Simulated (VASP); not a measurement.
Output of a VASP run:

OSZICAR:
```
...
DAV:   1     0.164300550875E+03    0.16430E+03   -0.15179E+04   722   0.227E+03
DAV:   2    -0.326331061112E+02   -0.19693E+03   -0.19473E+03   720   0.445E+02
DAV:   3    -0.528990356221E+02   -0.20266E+02   -0.19911E+02   812   0.150E+02
DAV:   4    -0.535653479810E+02   -0.66631E+00   -0.66579E+00   806   0.298E+01
DAV:   5    -0.535951394796E+02   -0.29791E-01   -0.29790E-01  1010   0.580E+00    0.535E+00
DAV:   6    -0.494468621338E+02    0.41483E+01   -0.13955E+00   792   0.219E+01    0.254E+00
DAV:   7    -0.490737671465E+02    0.37309E+00   -0.51437E-01   754   0.939E+00    0.103E+00
DAV:   8    -0.494175014221E+02   -0.34373E+00   -0.33702E-01   722   0.615E+00    0.323E-01
DAV:   9    -0.493782841384E+02    0.39217E-01   -0.18275E-02   752   0.126E+00    0.234E-01
DAV:  10    -0.493750416829E+02    0.32425E-02   -0.17193E-03   756   0.467E-01    0.207E-01
DAV:  11    -0.493841600036E+02   -0.91183E-02   -0.75482E-03   736   0.103E+00    0.707E-02
DAV:  12    -0.493881330496E+02   -0.39730E-02   -0.12007E-03   734   0.507E-01    0.399E-02
DAV:  13    -0.493885138472E+02   -0.38080E-03   -0.18125E-04   844   0.127E-01    0.245E-02
DAV:  14    -0.493886522036E+02   -0.13836E-03   -0.31243E-04   728   0.214E-01    0.725E-03
DAV:  15    -0.493888034251E+02   -0.15122E-03   -0.51202E-05   722   0.824E-02    0.367E-03
DAV:  16    -0.493888306560E+02   -0.27231E-04   -0.13502E-05   572   0.338E-02    0.390E-03
DAV:  17    -0.493888306379E+02    0.18089E-07   -0.52749E-07   540   0.875E-03
   1 F= -.47375009E+02 E0= -.47374924E+02  d E =-.473750E+02
       N       E                     dE             d eps       ncg     rms          rms(c)
DAV:   1    -0.493853775613E+02    0.34531E-02   -0.68959E-02   794   0.474E+00    0.303E-01
DAV:   2    -0.493828577701E+02    0.25198E-02   -0.43283E-03   912   0.119E+00    0.137E-01
DAV:   3    -0.493822453411E+02    0.61243E-03   -0.17328E-03   930   0.726E-01    0.222E-02
DAV:   4    -0.493821966160E+02    0.48725E-04   -0.15814E-04   720   0.138E-01    0.486E-03
DAV:   5    -0.493822616183E+02   -0.65002E-04   -0.53447E-05   720   0.781E-02    0.338E-03
DAV:   6    -0.493822209843E+02    0.40634E-04   -0.43433E-05   720   0.715E-02    0.367E-03
DAV:   7    -0.493822580014E+02   -0.37017E-04   -0.49981E-06   560   0.229E-02    0.174E-03
DAV:   8    -0.493822720087E+02   -0.14007E-04   -0.48315E-06   560   0.249E-02    0.316E-04
DAV:   9    -0.493822729639E+02   -0.95521E-06   -0.34128E-07   360   0.101E-02
   2 F= -.47374981E+02 E0= -.47374923E+02  d E =0.285489E-04
       N       E                     dE             d eps       ncg     rms          rms(c)
DAV:   1    -0.493873811094E+02   -0.51091E-02   -0.25044E-02   794   0.288E+00    0.181E-01
DAV:   2    -0.493864866511E+02    0.89446E-03   -0.15488E-03   912   0.711E-01    0.824E-02
DAV:   3    -0.493862513892E+02    0.23526E-03   -0.62226E-04   930   0.434E-01    0.139E-02
DAV:   4    -0.493862247259E+02    0.26663E-04   -0.63868E-05   720   0.848E-02    0.295E-03
DAV:   5    -0.493862451978E+02   -0.20472E-04   -0.22355E-05   720   0.488E-02    0.191E-03
DAV:   6    -0.493862402070E+02    0.49908E-05   -0.13726E-05   720   0.398E-02    0.219E-03
DAV:   7    -0.493862478832E+02   -0.76762E-05   -0.18606E-06   560   0.143E-02    0.903E-04
DAV:   8    -0.493862498332E+02   -0.19500E-05   -0.15182E-06   556   0.135E-02    0.209E-04
DAV:   9    -0.493862491962E+02    0.63706E-06   -0.11559E-07   360   0.562E-03
   3 F= -.47375029E+02 E0= -.47374955E+02  d E =-.202366E-04
```

File OUTCAR:
```
------------------------ aborting loop because EDIFF is reached ----------------------------------------
  FORCE on cell =-STRESS in cart. coord.  units (eV):
  Direction    XX          YY          ZZ          XY          YZ          ZX
  --------------------------------------------------------------------------------------
  Total        2.0117452      2.0117452      2.0117452      0.0000000      0.0000000      0.0000000
  in kB       50.0130593     50.0130593     50.0130593      0.0000000      0.0000000      0.0000000
  external PRESSURE =       0.0130593 kB  Pullay stress =      50.0000000 kB
  volume of cell :       64.45
      direct lattice vectors                 reciprocal lattice vectors
     0.000000000  3.182170016  3.182170016    -0.157125483  0.157125483  0.157125483
     3.182170016  0.000000000  3.182170016     0.157125483 -0.157125483  0.157125483
     3.182170016  3.182170016  0.000000000     0.157125483  0.157125483 -0.157125483
 POSITION                                       TOTAL-FORCE (eV/Angst)
 -----------------------------------------------------------------------------------
      0.00000      0.00000      0.00000        -0.000000     -0.000000      0.000000
      1.59109      1.59109      1.59109         0.000000      0.000000     -0.000000
 -----------------------------------------------------------------------------------
    total drift:                                0.000000      0.000000      0.000000
  FREE ENERGIE OF THE ION-ELECTRON SYSTEM (eV)
  ---------------------------------------------------
  free  energy   TOTEN  =       -49.3862491962 eV

  energy  without entropy=      -49.3861003911  energy(sigma->0) =      -49.38617479
  enthalpy is  TOTEN    =       -47.3750293047 eV   P V=        2.0112198915

 reached required accuracy - stopping structural energy minimisation
```
(Selected blocks of OUTCAR.)

### POSCAR
```
Sn
1
    0.0000000000     3.1835415581     3.1835415581
    3.1835415581     0.0000000000     3.1835415581
    3.1835415581     3.1835415581     0.0000000000
Sn
2
Direct
  0.0000000000   0.0000000000   0.0000000000
  0.2500000000   0.2500000000   0.2500000000
```

Problem. Write an INCAR and KPOINTS that could have produced this output.

Solution. One answer among several that fit: the input of the run itself, r2SCAN meta-GGA, plane waves, VASP's PBE PAW potentials (set 64).

**KPOINTS**
```
Regular mesh
0
G
7 7 7
```

### INCAR
```
ALGO = Normal
EDIFF = 1E-6
EDIFFG = -0.02
ENCUT = 500
IBRION = 2
ISIF = 3
ISMEAR = 0
LASPH = .TRUE.
LCHARG = .FALSE.
LMAXMIX = 4
LMIXTAU = .TRUE.
LREAL = .FALSE.
LWAVE = .FALSE.
METAGGA = R2SCAN
NELM = 100
NSW = 40
PREC = Accurate
PSTRESS = 50
SIGMA = 0.05
SYSTEM = Sn
```

POTCAR, in this order: Sn_d (PBE.64 set). Program: vasp_std.

The compound is Sn in the diamond structure, grey tin, stable below 13 °C at ambient pressure. This run relaxes it under an external pressure of 5 GPa, where real tin takes the denser white (β) form, so the compressed diamond cell is hypothetical. Symmetry was kept, so distortions that lower it aren't found.
